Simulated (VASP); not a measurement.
VASP runs on CdSe (space group P6_3mc) share one base input (PBE GGA, plane waves, VASP's PBE PAW potentials (set 64)) and change the settings named in each case.

INCAR:
```
! general
SYSTEM   =  CdSe
PREC     =  Accurate
ENCUT    =  300
LREAL    =  F
LASPH    =  T

! electronic loop
EDIFF    =  1E-6
NELM     =  100
ALGO     =  Normal
LMAXMIX  =  4

! smearing
ISMEAR   =  -1
SIGMA    =  0.1

! functional
GGA      =  PE

! ions
ISIF     =  2

! output
LWAVE    =  F
LCHARG   =  F
```

**KPOINTS**
```
Regular mesh
0
Gamma
4 4 1
0 0 0
```

File POSCAR:
```
CdSe
1.0
  4.4067770000   0.0000000000   0.0000000000
 -2.2033890000   3.8163810000   0.0000000000
  0.0000000000   0.0000000000  14.4266590000
Cd Se
4 4
Cart
  0.0000000000   0.0000000000   0.0000000000
  0.0000000000   0.0000000000   7.2133295000
  2.2033905367   1.2721257279  10.8225910486
 -0.0000025367   2.5442552721   3.6092615486
  0.0000000000   0.0000000000  11.7167553734
  0.0000000000   0.0000000000   4.5034258734
  2.2033905367   1.2721257279   8.1263927481
 -0.0000025367   2.5442552721   0.9130632481
```

POTCAR, in this order: Cd Se (PBE.64 set). Program: vasp_std.

```tsv
change	E(σ→0) (eV/atom)	pressure (GPa)	−TS (eV)
base run	-2.7309	-0.52	-0.0150
GGA removed, POTCAR Cd Se (LDA.64 set)	-3.3131	-4.57	-0.0278
GGA_COMPAT = .FALSE., LNONCOLLINEAR = .TRUE., LSORBIT = .TRUE., MAGMOM = 0.0 0.0 0.0 0.0 0.0 0.0 0.0 0.0 0.0 0.0 0.0 0.0 0.0 0.0 0.0 0.0 0.0 0.0 0.0 0.0 0.0 0.0 0.0 0.0, program vasp_ncl	-2.7546	[?]	[?]
KPOINTS 5×5×2 Γ-centred mesh	-2.7434	-0.59	-0.0066
```

Complete the blanks.

- GGA_COMPAT = .FALSE., LNONCOLLINEAR = .TRUE., LSORBIT = .TRUE., MAGMOM = 0.0 0.0 0.0 0.0 0.0 0.0 0.0 0.0 0.0 0.0 0.0 0.0 0.0 0.0 0.0 0.0 0.0 0.0 0.0 0.0 0.0 0.0 0.0 0.0, program vasp_ncl, pressure (GPa): -0.53
- GGA_COMPAT = .FALSE., LNONCOLLINEAR = .TRUE., LSORBIT = .TRUE., MAGMOM = 0.0 0.0 0.0 0.0 0.0 0.0 0.0 0.0 0.0 0.0 0.0 0.0 0.0 0.0 0.0 0.0 0.0 0.0 0.0 0.0 0.0 0.0 0.0 0.0, program vasp_ncl, −TS (eV): -0.0172

Energies of different potentials or functionals have different zeros.  At 300 eV the pressure can carry a Pulay error.

Left out are runs that ran out of time, are held back, or changed the cell or the kind of run, fixed moments of cells without a moment, rows past the twelfth, gaps on odd meshes, pressures of charged cells and columns that move by less than the noise.

The structure was generated: CdSe was put into an ordered model structure, which need not be its known phase. The cell was not relaxed at this level, its lattice was scaled by up to 2.5 %.
